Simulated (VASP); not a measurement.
Method: PBEsol GGA with spin-orbit coupling, VASP's PBE PAW potentials (set 64) (plane waves; VASP).

Input for VASP

### KPOINTS
```
Automatic mesh
0
Gamma
5 5 4
0 0 0
```

File POSCAR:
```
Te
1.0
  4.3285988595   0.0000000000   0.0000000000
 -2.1642994297   3.7486762539   0.0000000000
  0.0000000000   0.0000000000   5.9669080411
Te
3
Cart
  1.2161592498   0.0000000000   0.9944866625
 -0.6080796249   1.0532247151   4.9724213786
  1.5562198049   2.6954515388   2.9834540205
```

**KPOINTS_OPT**
```
k-points along high-symmetry lines
5
Line-mode
Reciprocal
  0.000000   0.000000   0.000000 ! GAMMA
  0.500000   0.000000   0.000000 ! M

  0.500000   0.000000   0.000000 ! M
  0.333333   0.333333   0.000000 ! K

  0.333333   0.333333   0.000000 ! K
  0.000000   0.000000   0.000000 ! GAMMA

  0.000000   0.000000   0.000000 ! GAMMA
  0.000000   0.000000   0.500000 ! A

  0.000000   0.000000   0.500000 ! A
  0.500000   0.000000   0.500000 ! L

  0.500000   0.000000   0.500000 ! L
  0.333333   0.333333   0.500000 ! H

  0.333333   0.333333   0.500000 ! H
  0.000000   0.000000   0.500000 ! A

  0.500000   0.000000   0.500000 ! L
  0.500000   0.000000   0.000000 ! M

  0.333333   0.333333   0.500000 ! H
  0.333333   0.333333   0.000000 ! K
```

**INCAR**
```
SYSTEM = Te
PREC = Accurate; ENCUT = 400; LREAL = .FALSE.
LASPH = .TRUE.
EDIFF = 1E-6; NELM = 100; ALGO = Normal
LMAXMIX = 4
ISMEAR = 0; SIGMA = 0.05
GGA = PS; GGA_COMPAT = .FALSE.
MAGMOM = 9*0; LSORBIT = .TRUE.
LWAVE = .FALSE.; LCHARG = .FALSE.
```

POTCAR, in this order: Te (PBE.64 set). Program: vasp_ncl.

Output

File OSZICAR:
```
       N       E                     dE             d eps       ncg     rms          rms(c)
DAV:   1     0.727073822230E+02    0.72707E+02   -0.57496E+03  1196   0.912E+02
DAV:   2    -0.493871553632E+01   -0.77646E+02   -0.75033E+02  1560   0.155E+02
DAV:   3    -0.108092976941E+02   -0.58706E+01   -0.58015E+01  1530   0.454E+01
DAV:   4    -0.109363931698E+02   -0.12710E+00   -0.12666E+00  1382   0.780E+00
DAV:   5    -0.109394158002E+02   -0.30226E-02   -0.30224E-02  1370   0.129E+00    0.138E+01
DAV:   6    -0.109218691321E+02    0.17547E-01   -0.13672E-02  1306   0.803E-01    0.861E+00
DAV:   7    -0.109155958474E+02    0.62733E-02   -0.15771E-02  1268   0.830E-01    0.369E+00
DAV:   8    -0.109159915373E+02   -0.39569E-03   -0.22939E-03  1384   0.297E-01    0.230E-01
DAV:   9    -0.109157469485E+02    0.24459E-03   -0.41105E-04  1244   0.138E-01    0.804E-02
DAV:  10    -0.109157502471E+02   -0.32986E-05   -0.11545E-04  1390   0.652E-02    0.442E-02
DAV:  11    -0.109157521771E+02   -0.19300E-05   -0.56525E-06  1308   0.162E-02    0.156E-02
DAV:  12    -0.109157512191E+02    0.95806E-06   -0.95637E-07   696   0.683E-03
   1 F= -.10915751E+02 E0= -.10915751E+02  d E =-.488419E-08  mag=    -0.0000    -0.0000     0.0000
       N       E                     dE             ncg
       N       E                     dE             ncg
```

OUTCAR:
```
------------------------ aborting loop because EDIFF is reached ----------------------------------------
  FORCE on cell =-STRESS in cart. coord.  units (eV):
  Direction    XX          YY          ZZ          XY          YZ          ZX
  --------------------------------------------------------------------------------------
  Total        0.1152610      0.1152610      0.2822064      0.0000000      0.0000000      0.0000000
  in kB        1.9072967      1.9072964      4.6698487      0.0000000      0.0000000      0.0000000
  external PRESSURE =       2.8281472 kB  Pullay stress =       0.0000000 kB
  volume of cell :       96.82
      direct lattice vectors                 reciprocal lattice vectors
     4.328598859  0.000000000  0.000000000     0.231021638  0.133380416  0.000000000
    -2.164299430  3.748676254  0.000000000     0.000000000  0.266760833  0.000000000
     0.000000000  0.000000000  5.966908041     0.000000000  0.000000000  0.167590986
 POSITION                                       TOTAL-FORCE (eV/Angst)
 -----------------------------------------------------------------------------------
      1.21616      0.00000      0.99449         0.041560      0.000000      0.000000
     -0.60808      1.05322      4.97242        -0.020780      0.035992     -0.000000
      1.55622      2.69545      2.98345        -0.020780     -0.035992     -0.000000
 -----------------------------------------------------------------------------------
    total drift:                                0.000225      0.000390     -0.000000
  FREE ENERGIE OF THE ION-ELECTRON SYSTEM (eV)
  ---------------------------------------------------
  free  energy   TOTEN  =       -10.9157512191 eV

  energy  without entropy=      -10.9157512142  energy(sigma->0) =      -10.91575122

 Ion:    1  E_soc:     -0.2350379

 Ion:    2  E_soc:     -0.2350379

 Ion:    3  E_soc:     -0.2350379
```
(Selected blocks of OUTCAR.)

The structure comes from a measured Te entry (P3_221) of the Crystallography Open Database, whose conditions weren't checked. It was relaxed first. The k-mesh is coarse (spacing up to 0.34 per Å, 2π included), so the numbers may not be converged in it.
